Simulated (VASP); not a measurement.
Here is the system:

```yaml
crystal:
  lattice:
    - [0.00000, 2.09128, 2.07058]
    - [2.09128, 0.00000, 2.07058]
    - [2.09128, 2.09128, 0.00000]
  atoms:
    - { symbol: Ag, position: [0.00000, 0.00000, 0.00000] }
```

Calculation: PBE GGA, VASP's PBE PAW potentials (set 64) (plane waves; VASP 6.6.1). Settings: 480 eV cut-off, 14×14×14 Γ-centred mesh, first-order Methfessel-Paxton smearing of 0.10 eV, potentials Ag.

Problem. Estimate the energy per atom (σ→0), pressure, band gap (on the k-mesh) with the smallest direct gap where there is one.

Solution. 
| Item | Result |
|---|---|
| band gap (on the k-mesh) | none (metal, semimetal or under 0.01 eV) |
| energy per atom (σ→0) | -2716 meV/atom |
| pressure | -1.28 GPa |

The compound is Ag in the fcc structure. This cell was strained or had an atom moved on purpose.
